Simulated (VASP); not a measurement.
# CH₂IF: convergence, excited state by fixed occupations

CH₂IF, molecule in box, 5 atoms in the cell. PBE, excited states by fixed occupations; PAW potentials F, C, I, H (PBE set). VASP 6.6.1.

Wanted: vertical excitation within 0.03 eV; triplet within 0.03 eV.

Electron moved: highest filled to lowest empty level.

POSCAR of the starting run:
```
H2CIF
1.0
   10.8290000000      0.0000000000      0.0000000000
    0.0000000000     10.1230000000      0.0000000000
    0.0000000000      0.0000000000     10.6360000000
F C I H
1 1 1 2
Direct
    0.6306078400      0.5900384300      0.4690214800
    0.5349629600      0.5085400400      0.4952427600
    0.3693921600      0.5739363200      0.4042721200
    0.5541251800      0.4099615700      0.4594599700
    0.5161886100      0.5093204500      0.5957278800
```

The series start from Algorithm at fixed occupations: Damped, LDIAG false; Cutoff (eV): 430; SCF threshold (eV): 1e-5; Vacuum (Å): 8. Each series keeps the choices made before it, and each single choice may use up half of a tolerance. Times cover all steps of a run.

## Algorithm at fixed occupations

| Algorithm at fixed occupations | Vertical excitation (eV) | Triplet (eV) | Time (s) |
|---|---|---|---|
| Damped, LDIAG false | 4.483 | 4.300 | 59 |
| All, LDIAG false | 4.483 | 4.300 | 62 |
| VeryFast, LDIAG false | 4.483 | 4.300 | 77 |
| Normal | 4.483 | 4.300 | 70 |

## Cutoff (eV)

| Cutoff (eV) | Vertical excitation (eV) | Triplet (eV) | Time (s) |
|---|---|---|---|
| 300 | 4.486 | 4.302 | 28 |
| 360 | 4.484 | 4.301 | 37 |
| 430 | 4.483 | 4.300 | 59 |
| 520 | 4.482 | 4.299 | 64 |
| 650 (reference) | 4.482 | 4.299 | 81 |

## SCF threshold (eV)

| SCF threshold (eV) | Vertical excitation (eV) | Triplet (eV) | Time (s) |
|---|---|---|---|
| 0.0001 | 4.486 | 4.302 | 22 |
| 1e-5 | 4.486 | 4.302 | 28 |
| 1e-6 (reference) | 4.486 | 4.302 | 30 |

## Vacuum (Å)

| Vacuum (Å) | Vertical excitation (eV) | Triplet (eV) | Time (s) |
|---|---|---|---|
| 6 | 4.489 | 4.303 | 13 |
| 8 | 4.486 | 4.302 | 22 |
| 10 | 4.483 | 4.300 | 35 |
| 12 (reference) | 4.482 | 4.299 | 60 |

## Question

The rows run from the loosest to the tightest (no order: algorithm at fixed occupations). For each series: choose the loosest value from which every tighter one stays within half of the tolerance; where there is no order, keep the first row unless others stay within half of the tolerance and take at least 30 % less time, and then take the fastest.

## Answer

- Algorithm at fixed occupations: Damped, LDIAG false
- Cutoff (eV): 300
- SCF threshold (eV): 0.0001
- Vacuum (Å): 6

## All choices together

| Input | Vertical excitation (eV) | Triplet (eV) |
|---|---|---|
| fixed occupations from random orbitals, ALGO = Normal, at the starting cutoff and vacuum (naive) | 4.483 | 4.300 |
| chosen settings | 4.489 | 4.303 |
| reference settings throughout | 4.477 | 4.295 |

The tolerance is met.

## The input

INCAR.step1:
```
SYSTEM = H2CIF
ALGO     = Normal         ! electronic algorithm
EDIFF    = 1E-4           ! SCF threshold, eV
ENCUT    = 300            ! plane-wave cutoff, eV
GGA      = PE             ! functional
ISMEAR   = 0              ! smearing method
ISPIN    = 2              ! spin polarisation
ISYM     = 0            
LASPH    = .TRUE.         ! aspherical terms in the spheres
LCHARG   = .FALSE.        ! write CHGCAR
LMAXMIX  = 4              ! l up to which the mixer works
LORBIT   = 11             ! projections on sites
LREAL    = .FALSE.        ! projectors in reciprocal space
LWAVE    = .TRUE.         ! write WAVECAR
MAGMOM   = 5*0            ! initial moments
NBANDS   = 18             ! bands
NELM     = 200            ! most SCF steps
NUPDOWN  = 0              ! fixed moment
PREC     = Accurate       ! precision mode
SIGMA    = 0.01           ! smearing width, eV
```

INCAR.step2, as INCAR.step1 but for:
```
- ALGO = Normal
- ISMEAR = 0
- LWAVE = .TRUE.
- NBANDS = 18
- NELM = 200
- NUPDOWN = 0
+ ALGO = Damped
+ FERDO = 9*1 1*0 1*1 9*0
+ FERWE = 10*1 10*0
+ ISMEAR = -2
+ ISTART = 1
+ LDIAG = .FALSE.
+ LWAVE = .FALSE.
+ NBANDS = 20
+ NELM = 300
+ TIME = 0.4
```

INCAR.step3, as INCAR.step2 but for:
```
- FERDO = 9*1 1*0 1*1 9*0
- FERWE = 10*1 10*0
+ FERDO = 9*1 11*0
+ FERWE = 11*1 9*0
```

KPOINTS:
```
k-points
0
Gamma
  1 1 1
```

POSCAR:
```
H2CIF
1.0
    8.8290000000      0.0000000000      0.0000000000
    0.0000000000      8.1230000000      0.0000000000
    0.0000000000      0.0000000000      8.6360000000
F C I H
1 1 1 2
Direct
    0.6601952800      0.6122074600      0.4618475300
    0.5428833500      0.5106427500      0.4941410900
    0.3398047200      0.5921407400      0.3821036500
    0.5663865100      0.3877925400      0.4500717900
    0.5198559200      0.5116153100      0.6178963500
```

Commands (each step's output is kept before the next begins):
```
cat potpaw_PBE.64/F/POTCAR potpaw_PBE.64/C/POTCAR potpaw_PBE.64/I/POTCAR potpaw_PBE.64/H/POTCAR > POTCAR
cp INCAR.step1 INCAR
mpirun -np 4 vasp_gam > vasp.out
cp WAVECAR WAVECAR.0
cp INCAR.step2 INCAR
mpirun -np 4 vasp_gam > vasp.out
cp WAVECAR.0 WAVECAR
cp INCAR.step3 INCAR
mpirun -np 4 vasp_gam > vasp.out
```

The naive input happens to agree within the tolerance here, in 78 s.

Limits: The excited determinant mixes singlet and triplet.

The chosen input took VASP 6.6.1 13 s on 4 cores (AMD EPYC 9R45 (Zen 5)), a shared host.
